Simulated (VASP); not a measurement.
MoTe$_{2}$ (2H layered) is relaxed at rising pressure, each step from the one before. Symmetry mostly holds the structure type, and other phases were not tried. The mesh follows the cell, and a change of mesh leaves a small step in the series.

Consider the following.

```
MoTe2
1.0
    1.77744    -3.07861     0.00000
    1.77744     3.07861     0.00000
    0.00000     0.00000    15.19239
Te Mo
4 2
Direct
  0.33333   0.66667   0.86917
  0.66667   0.33333   0.36917
  0.66667   0.33333   0.13083
  0.33333   0.66667   0.63083
  0.33333   0.66667   0.25000
  0.66667   0.33333   0.75000
```

Computed with PBE GGA, VASP's PBE PAW potentials (set 64) (plane waves; VASP). Run with 500 eV cut-off, Γ-centred meshes as listed in the table, Gaussian smearing of 0.050 eV up to 10 GPa and first-order Methfessel–Paxton smearing of 0.1 eV from 20 GPa, potentials Te Mo_sv.

Without a dispersion term in the relaxation, distances and binding between the weakly bound layers, chains or molecules are unreliable, and so is what depends on them.

| P (GPa) | V (Å³/atom) | H − H(0) (eV/atom) | space group | k-mesh |
|---|---|---|---|---|
| 0 | 27.71 | 0.000 | P6_3/mmc | 7×7×2 |
| 5 | 23.58 | 0.780 | P6_3/mmc | 7×7×2 |
| 10 | 22.12 | 1.493 | P6_3/mmc | 8×8×2 |
| 20 | 20.26 | 2.811 | P6_3/mmc | 11×11×3 |
| 30 | 19.04 | 4.035 | P6_3/mmc | 11×11×3 |
| 45 | 17.75 | 5.753 | P6_3/mmc | 11×11×3 |

Pressures at which the relaxation failed are left out.

The compound is MoTe2 in the 2H layered structure.
